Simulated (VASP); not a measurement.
# Rh in VASP: notebook, part 2 of 2

VASP 6.6.1. Earlier steps stand in the parts before.

### Step 3. Single point, PBE

This run uses another cell than the first one, of 109.40 Å³/atom, 1.039 times its volume.

Contents of INCAR:

```
PREC     = Accurate       # precision mode
ENCUT    = 520            # plane-wave cutoff, eV
EDIFF    = 1E-6           # SCF threshold, eV
ISMEAR   = -1             # smearing method
SIGMA    = 0.1            # smearing width, eV
LREAL    = False          # projectors in reciprocal space
LASPH    = True           # aspherical terms in the spheres
NELM     = 60             # most SCF steps
ALGO     = Normal         # electronic algorithm
ISIF     = 2              # what is computed and relaxed
LWAVE    = False          # write WAVECAR
LCHARG   = False          # write CHGCAR
GGA      = PE             # functional
NBANDS   = 14             # bands
```

Contents of KPOINTS:

```
Automatic mesh
0
Gamma
  9 9 1
```

Contents of POSCAR:

```
Rh
1.0
    3.0039209600      0.0000000000      0.0000000000
   -1.5019604800      2.6014721000      0.0000000000
    0.0000000000      0.0000000000     14.0000000000
Rh
1
Direct
    0.0000000000      0.0000000000      0.5000000000
```

Potentials or basis: VASP PAW PBE potentials, release 64 (Rh_pv).

Command:

```bash
$ cat potpaw_PBE.64/Rh_pv/POTCAR > POTCAR
$ mpirun -np 1 vasp_std > vasp.out
```

OUTCAR:

```text
PREC = Accurate
   ENCUT = 520
   EDIFF = 1E-6
   ISMEAR = -1
   LREAL = False
   LASPH = True
   NELM = 60
   ISIF = 2
   GGA = PE

 ion  position               nearest neighbor table
   1  0.000  0.000  0.500-

  LATTYP: Found a hexagonal cell.
 ALAT       =     3.0039209600
 C/A-ratio  =     4.6605753568

  Lattice vectors:

 A1 = (   3.0039209600,   0.0000000000,   0.0000000000)
 A2 = (  -1.5019604800,   2.6014721000,   0.0000000000)
 A3 = (   0.0000000000,   0.0000000000,  14.0000000000)

Analysis of symmetry for initial positions (statically):
=====================================================================
 Subroutine PRICEL returns:
 Original cell was already a primitive cell.

 Routine SETGRP: Setting up the symmetry group for a
 hexagonal supercell.

 Subroutine GETGRP returns: Found 24 space group operations
 (whereof 24 operations were pure point group operations)
 out of a pool of 24 trial point group operations.

The static configuration has the point symmetry D_6h.

[... 154 lines left out ...]
  band No.  band energies     occupation
      1     -48.7514      2.00000
      2     -48.7514      2.00000
      3     -48.4941      2.00000
      4      -6.9348      2.00000
      5      -4.6334      1.99999
      6      -4.6334      1.99999
      7      -4.2233      1.99916
      8      -3.2243      0.19690
      9      -3.2243      0.19690
     10      -1.1388      0.00000
     11       1.8507      0.00000
     12       2.9351      0.00000
     13       3.5235      0.00000
     14       6.4622      0.00000
[... 173 lines left out ...]
      1     -48.8707      2.00000
      2     -48.8707      2.00000
      3     -48.4707      2.00000
      4      -4.7178      1.99999
      5      -4.7178      1.99999
      6      -4.4727      1.99993
      7      -4.4727      1.99993
      8      -3.5607      1.51886
      9       3.4209      0.00000
     10       3.5900      0.00000
     11       3.5900      0.00000
     12       6.0603      0.00000
     13       7.9297      0.00000
     14       7.9297      0.00000

------------------------ aborting loop because EDIFF is reached ----------------------------------------

  FORCE on cell =-STRESS in cart. coord.  units (eV):
  Direction    XX          YY          ZZ          XY          YZ          ZX
  --------------------------------------------------------------------------------------
  -------------------------------------------------------------------------------------
  Total       -4.9063628     -4.9063637     -0.0081686     -0.0000000     -0.0000000      0.0000000
  in kB      -71.8512839    -71.8512970     -0.1196253     -0.0000000     -0.0000000      0.0000000
  external PRESSURE =     -47.9407354 kB  Pullay stress =       0.0000000 kB

 VOLUME and BASIS-vectors are now :
 -----------------------------------------------------------------------------
  energy-cutoff  :      520.00
  volume of cell :      109.40
      direct lattice vectors                 reciprocal lattice vectors
     3.003920960  0.000000000  0.000000000     0.332898240  0.192198871  0.000000000
    -1.501960480  2.601472100  0.000000000     0.000000000  0.384397742  0.000000000
     0.000000000  0.000000000 14.000000000     0.000000000  0.000000000  0.071428571

 POSITION                                       TOTAL-FORCE (eV/Angst)
 -----------------------------------------------------------------------------------
      0.00000      0.00000      7.00000        -0.000000      0.000000      0.000000
 -----------------------------------------------------------------------------------
    total drift:                                0.000000      0.000000      0.000000

  FREE ENERGIE OF THE ION-ELECTRON SYSTEM (eV)
  ---------------------------------------------------
  free  energy   TOTEN  =        -4.5824272994 eV

  energy  without entropy=       -4.4063224852  energy(sigma->0) =       -4.49437489
```

OSZICAR:

```text
N       E                     dE             d eps       ncg     rms          rms(c)
DAV:   1     0.682744452569E+02    0.68274E+02   -0.83182E+03   432   0.811E+02
DAV:   2    -0.313385617890E+01   -0.71408E+02   -0.64202E+02   390   0.200E+02
DAV:   3    -0.469041009271E+01   -0.15566E+01   -0.15090E+01   378   0.315E+01
DAV:   4    -0.470391904995E+01   -0.13509E-01   -0.13506E-01   438   0.316E+00
DAV:   5    -0.470412197541E+01   -0.20293E-03   -0.20290E-03   408   0.349E-01    0.291E+00
DAV:   6    -0.460148162196E+01    0.10264E+00   -0.53166E-01   354   0.701E+00    0.141E+00
DAV:   7    -0.458776916545E+01    0.13712E-01   -0.29707E-02   366   0.176E+00    0.675E-01
DAV:   8    -0.458329362539E+01    0.44755E-02   -0.41554E-03   348   0.597E-01    0.116E-01
DAV:   9    -0.458268303210E+01    0.61059E-03   -0.51459E-04   354   0.166E-01    0.583E-02
DAV:  10    -0.458239370863E+01    0.28932E-03   -0.55169E-05   366   0.570E-02    0.351E-02
DAV:  11    -0.458215056451E+01    0.24314E-03   -0.67434E-05   354   0.630E-02    0.150E-02
DAV:  12    -0.458216280739E+01   -0.12243E-04   -0.43114E-05   348   0.333E-02    0.581E-03
DAV:  13    -0.458221261147E+01   -0.49804E-04   -0.10591E-05   354   0.134E-02    0.473E-03
DAV:  14    -0.458231100948E+01   -0.98398E-04   -0.15338E-05   354   0.140E-02    0.238E-03
DAV:  15    -0.458239403780E+01   -0.83028E-04   -0.62744E-06   336   0.828E-03    0.164E-03
DAV:  16    -0.458241980442E+01   -0.25767E-04   -0.15430E-06   294   0.342E-03    0.556E-04
DAV:  17    -0.458242688192E+01   -0.70775E-05   -0.43528E-07   278   0.183E-03    0.180E-04
DAV:  18    -0.458242729938E+01   -0.41746E-06   -0.29204E-08   258   0.543E-04
   1 F= -.45824273E+01 E0= -.44943749E+01  d E =-.176105E+00
```

Wall time 11 s (1 thread of Intel Xeon 6975P-C (Granite Rapids), shared host); peak memory 0.23 GiB.

What came out:

```yaml
Free_energy: -4.5824 eV
Band_gap_on_the_k_mesh: none (metal or under the smearing width)
```

### Step 4. Single point, PBE, collinear spin, typed start

This run uses another cell than the first one, of 96.11 Å³/atom, 0.913 times its volume.

Contents of INCAR:

```
SYSTEM = Rh
  PREC = Accurate
  ENCUT = 520
  EDIFF = 1E-7
  ISMEAR = -1
  SIGMA = 0.1
  LREAL = .False.
  LASPH = .True.
  NELM = 150
  ALGO = Normal
  ISIF = 2
  LWAVE = .False.
  LCHARG = .True.
  ISPIN = 2
  MAGMOM = 0.3
  LORBIT = 11
  LMAXMIX = 4
  GGA = PE
  LELF = .True.
  LVHAR = .True.
  NBANDS = 18
```

Contents of KPOINTS:

```
regular mesh
0
Gamma
  9 9 1
  0 0 0
```

Contents of POSCAR:

```
Rh
1.0
    2.8155324600      0.0000000000      0.0000000000
   -1.4077662300      2.4383228600      0.0000000000
    0.0000000000      0.0000000000     14.0000000000
Rh
1
Direct
    0.0000000000      0.0000000000      0.5000000000
```

Command:

```bash
$ cat potpaw_PBE.64/Rh_pv/POTCAR > POTCAR
$ mpirun -np 1 vasp_std > vasp.out
```

Run time: 39 s. Hardware: 1 thread of Intel Xeon 6975P-C (Granite Rapids), shared host; peak memory 0.28 GiB.

Results (log left out):

| Quantity | Value |
| --- | --- |
| Free energy | -5.2634 eV |
| Band gap on the k mesh | none (metal or under the smearing width) |
| Net moment | 1.28 μB per cell |
| Site moments | Rh +1.22 μB |
| Valence electrons inside the program's atomic spheres | Rh 13.46 |

Levels at points of the mesh, in eV from the Fermi level:
Spin up:
| k point | band 5 | band 6 | band 7 | band 8 | band 9 | band 10 | band 11 | band 12 |
| --- | --- | --- | --- | --- | --- | --- | --- | --- |
| (0.00, 0.00, 0.00) | -1.96 | -1.96 | -1.81 | -0.40 | -0.40 | 1.66 | 5.11 | 6.14 |
Spin down:
```csv
k point,band 3,band 4,band 5,band 6,band 7,band 8,band 9,band 10,band 11,band 12
"(0.00, 0.00, 0.00)",-45.02,-4.30,-1.31,-1.31,-0.96,0.67,0.67,1.90,5.12,6.13
```

### Step 5. Summary

```tsv
spin	cell	gap on the mesh (eV)
off	P6/mmm, 105.31 Å³/atom	none
off	P6/mmm, 109.4 Å³/atom	none
collinear, typed start	P6/mmm, 96.11 Å³/atom	none
```

Alike in all rows: task single point; level PBE; potentials or basis VASP PAW PBE potentials, release 64 (Rh_pv); k mesh 9 × 9 × 1; cutoff (eV) 520; smearing fermi-dirac 0.1 eV.

Every run on the cell as given and a fine mesh finds a metal.

Absolute energies hang on the potentials; compare differences alone.
